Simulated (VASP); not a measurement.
OSZICAR of a VASP run on SrTe (rock salt):

**OSZICAR**
```
       N       E                     dE             d eps       ncg     rms          rms(c)
DAV:   1     0.690754612070E+02    0.69075E+02   -0.70142E+03   480   0.115E+03
DAV:   2    -0.336097306675E+01   -0.72436E+02   -0.68151E+02   600   0.203E+02
DAV:   3    -0.761927653010E+01   -0.42583E+01   -0.42213E+01   684   0.441E+01
DAV:   4    -0.781901848587E+01   -0.19974E+00   -0.19960E+00   748   0.817E+00
DAV:   5    -0.782088566902E+01   -0.18672E-02   -0.18671E-02   636   0.910E-01    0.149E+01
DAV:   6    -0.774403215503E+01    0.76854E-01   -0.18236E-01   596   0.271E+00    0.891E+00
DAV:   7    -0.776347806547E+01   -0.19446E-01   -0.22713E-01   652   0.348E+00    0.983E-01
DAV:   8    -0.776535667243E+01   -0.18786E-02   -0.24309E-02   580   0.851E-01    0.312E-01
DAV:   9    -0.776574386359E+01   -0.38719E-03   -0.87025E-04   636   0.252E-01    0.108E-01
DAV:  10    -0.776615151850E+01   -0.40765E-03   -0.39769E-04   572   0.141E-01    0.347E-02
DAV:  11    -0.776619238328E+01   -0.40865E-04   -0.51305E-05   628   0.478E-02    0.249E-02
DAV:  12    -0.776619566786E+01   -0.32846E-05   -0.80529E-06   612   0.180E-02    0.287E-03
DAV:  13    -0.776619578971E+01   -0.12185E-06   -0.33311E-07   664   0.351E-03    0.160E-03
DAV:  14    -0.776619579034E+01   -0.63528E-09   -0.86348E-08   528   0.186E-03
   1 F= -.77661958E+01 E0= -.77661958E+01  d E =-.308895E-15
```

Problem. Which electronic solver shows in the log?

Solution. It is blocked Davidson (ALGO = Normal, or the opening steps of other solvers). The INCAR had ALGO = Normal.

Problem. Can the final energy be trusted as converged?

Solution. Self-consistency was reached. It stopped with EDIFF = 1E-7, NELM = 100 (revPBE GGA, plane waves, VASP's PBE PAW potentials (set 64)).

The compound is SrTe in the rock salt structure. This cell is one point of a volume scan, at 0.94 of the reference volume.
